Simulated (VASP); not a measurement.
VASP runs on RuS (space group Fm-3m) share one base input (PBE GGA, plane waves, VASP's PBE PAW potentials (set 64)) and change the settings named in each case.

**INCAR**
```
SYSTEM = RuS
ISMEAR = 0   ! Gaussian
SIGMA = 0.05   ! width (eV)
ISIF = 2
LCHARG = F
EDIFF = 1E-6
ALGO = Normal
LMAXMIX = 4
LREAL = F   ! projection in real space or not
LWAVE = F
ENCUT = 300   ! plane-wave cut-off (eV)
PREC = Accurate
NELM = 100   ! most electronic steps
GGA = PE
LASPH = T
```

File POSCAR:
```
RuS
1
    0.0000000000     2.4675580000     2.4675580000
    2.4675580000     0.0000000000     2.4675580000
    2.4675580000     2.4675580000     0.0000000000
S Ru
1 1
Direct
  0.0000000000   0.0000000000   0.0000000000
  0.5000000000   0.5000000000   0.5000000000
```

File KPOINTS:
```
kpoints
0
G
9 9 9
0 0 0
```

POTCAR, in this order: S Ru_pv (PBE.64 set). Program: vasp_std.

| change | E(σ→0) (eV/atom) | pressure (GPa) | −TS (eV) |
|---|---|---|---|
| base run | -6.3192 | -3.68 | -0.0067 |
| GGA removed, POTCAR S Ru_pv (LDA.64 set) | -7.3782 | -14.08 | -0.0067 |
| GGA_COMPAT = .FALSE., LNONCOLLINEAR = .TRUE., LSORBIT = .TRUE., MAGMOM = 0.0 0.0 0.0 0.0 0.0 0.0, program vasp_ncl | -6.3974 | -3.20 | -0.0078 |
| KPOINTS 2×2×2 Γ-centred mesh | -6.3699 | -4.00 | -0.0133 |
| LDAU = .TRUE., LDAUJ = 0 0, LDAUL = -1 2, LDAUTYPE = 2, LDAUU = 0 3.0 | -4.8143 | … | … |

Problem. Some entries are withheld; supply them.

Solution. 
- LDAU = .TRUE., LDAUJ = 0 0, LDAUL = -1 2, LDAUTYPE = 2, LDAUU = 0 3.0, pressure (GPa): 1.84
- LDAU = .TRUE., LDAUJ = 0 0, LDAUL = -1 2, LDAUTYPE = 2, LDAUU = 0 3.0, −TS (eV): -0.0019

Energies of different potentials or functionals have different zeros.  At 300 eV the pressure can carry a Pulay error.

Left out are runs that ran out of time, are held back, or changed the cell or the kind of run, fixed moments of cells without a moment, rows past the twelfth, gaps on odd meshes, pressures of charged cells and columns that move by less than the noise.

The structure was generated: RuS was put into an ordered model structure, which need not be its known phase. The cell was not relaxed at this level.
